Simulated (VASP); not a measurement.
Computed with PBEsol GGA, VASP's PBE PAW potentials (set 64) (plane waves; VASP 6.6.1).

VASP ran on this input.

KPOINTS:
```
k-points along high-symmetry lines
15
Line-mode
Reciprocal
  0.000000   0.000000   0.000000 ! GAMMA
  0.500000   0.000000   0.500000 ! X

  0.500000   0.000000   0.500000 ! X
  0.625000   0.250000   0.625000 ! U

  0.375000   0.375000   0.750000 ! K
  0.000000   0.000000   0.000000 ! GAMMA

  0.000000   0.000000   0.000000 ! GAMMA
  0.500000   0.500000   0.500000 ! L

  0.500000   0.500000   0.500000 ! L
  0.500000   0.250000   0.750000 ! W

  0.500000   0.250000   0.750000 ! W
  0.500000   0.000000   0.500000 ! X
```

POSCAR:
```
Na2O
1
    0.0000000000     2.7682546430     2.7682546430
    2.7682546430     0.0000000000     2.7682546430
    2.7682546430     2.7682546430     0.0000000000
Na O
2 1
Direct
  0.2500000000   0.2500000000   0.2500000000
  0.7500000000   0.7500000000   0.7500000000
  0.0000000000   0.0000000000   0.0000000000
```

**INCAR**
```
# general
SYSTEM  =  Na2O
PREC    =  Accurate
ENCUT   =  520
LREAL   =  .False.
LASPH   =  .True.
ICHARG  =  11

# electronic loop
EDIFF   =  1E-7
NELM    =  100
ALGO    =  Normal

# smearing
ISMEAR  =  0
SIGMA   =  0.05

# functional
GGA     =  PS

# output
LWAVE   =  .False.
LCHARG  =  .False.
LORBIT  =  11
```

POTCAR, in this order: Na_pv O (PBE.64 set). Program: vasp_std. Read from the step before: CHGCAR.

Output

File OUTCAR:
```
 ion  position               nearest neighbor table
   1  0.250  0.250  0.250-   2 2.77   2 2.77   2 2.77   2 2.77   2 2.77   2 2.77
   2  0.750  0.750  0.750-   1 2.77   1 2.77   1 2.77   1 2.77   1 2.77   1 2.77
   3  0.000  0.000  0.000-
  LATTYP: Found a face centered cubic cell.
 ALAT       =     5.5365092860
 Subroutine PRICEL returns:
 Original cell was already a primitive cell.
 Subroutine GETGRP returns: Found 48 space group operations
The static configuration has the point symmetry O_h .
The dynamic configuration has the point symmetry O_h .
 Subroutine INISYM returns: Found 48 space group operations
   k-points           NKPTS =     90   k-points in BZ     NKDIM =     90   number of bands    NBANDS=     14
   number of dos      NEDOS =    301   number of ions     NIONS =      3
   total plane-waves  NPLWV =  27000
   dimension x,y,z NGX =    30 NGY =   30 NGZ =   30
   dimension x,y,z NGXF=    60 NGYF=   60 NGZF=   60
   ions per type =               2   1
   PREC   = accura    normal or accurate (medium, high low for compatibility)
   ISTART =      0    job   : 0-new  1-cont  2-samecut
   ICHARG =     11    charge: 1-file 2-atom 10-const
   ISPIN  =      1    spin polarized calculation?
   LNONCOLLINEAR =      F non collinear calculations
   LSORBIT =      F    spin-orbit coupling
   INIWAV =      1    electr: 0-lowe 1-rand  2-diag
...
```

**OSZICAR**
```
       N       E                     dE             d eps       ncg     rms          rms(c)
DAV:   1     0.150981422981E+03    0.15098E+03   -0.11293E+04  2538   0.179E+03
DAV:   2    -0.676010277974E+00   -0.15166E+03   -0.14806E+03  2886   0.409E+02
DAV:   3    -0.111800410266E+02   -0.10504E+02   -0.10149E+02  2924   0.103E+02
DAV:   4    -0.113705267703E+02   -0.19049E+00   -0.19027E+00  2988   0.142E+01
DAV:   5    -0.113730045804E+02   -0.24778E-02   -0.24778E-02  2952   0.163E+00
DAV:   6    -0.113730506783E+02   -0.46098E-04   -0.46098E-04  3042   0.241E-01
DAV:   7    -0.113730522127E+02   -0.15344E-05   -0.15343E-05  3006   0.419E-02
DAV:   8    -0.113730522707E+02   -0.58063E-07   -0.58060E-07  2844   0.812E-03
   1 F= -.11373052E+02 E0= -.11373052E+02  d E =-.595981E-14
```

### OUTCAR
```
 val. band max:        0.3653762035   @ k =   0.1339   0.1339   0.2679

 cond. band min:       2.2943326558   @ k =   0.0000   0.0000   0.0000



 k-point     1 :       0.0000    0.0000    0.0000
  band No.  band energies     occupation
      1     -21.3779      2.00000
      2     -21.3779      2.00000
      3     -21.3779      2.00000
      4     -21.1650      2.00000
      5     -21.1650      2.00000
      6     -21.1650      2.00000
      7     -14.2024      2.00000
      8       0.3584      2.00000
      9       0.3584      2.00000
     10       0.3584      2.00000
     11       2.2943      0.00000
     12      13.2235      0.00000
     13      13.2235      0.00000
     14      13.2235      0.00000

 k-point     2 :       0.0357    0.0000    0.0357
  band No.  band energies     occupation
      1     -21.3786      2.00000
      2     -21.3786      2.00000
      3     -21.3745      2.00000
      4     -21.1698      2.00000
      5     -21.1646      2.00000
      6     -21.1646      2.00000
      7     -14.1985      2.00000
      8       0.3084      2.00000
      9       0.3552      2.00000
     10       0.3552      2.00000
     11       2.3715      0.00000
     12      13.1218      0.00000
     13      13.1218      0.00000
     14      13.1818      0.00000

 k-point     3 :       0.0714    0.0000    0.0714
  band No.  band energies     occupation
      1     -21.3806      2.00000
      2     -21.3806      2.00000
      3     -21.3647      2.00000
      4     -21.1838      2.00000
      5     -21.1634      2.00000
      6     -21.1634      2.00000
      7     -14.1868      2.00000
      8       0.1800      2.00000
      9       0.3457      2.00000
     10       0.3457      2.00000
     11       2.5801      0.00000
     12      12.9148      0.00000
     13      12.9152      0.00000
     14      13.0213      0.00000

 k-point     4 :       0.1071    0.0000    0.1071
  band No.  band energies     occupation
      1     -21.3839      2.00000
...
```

The density is held fixed in this step, so its total energy and stress have no physical meaning.

The compound is Na2O in the antifluorite structure. It was relaxed first.
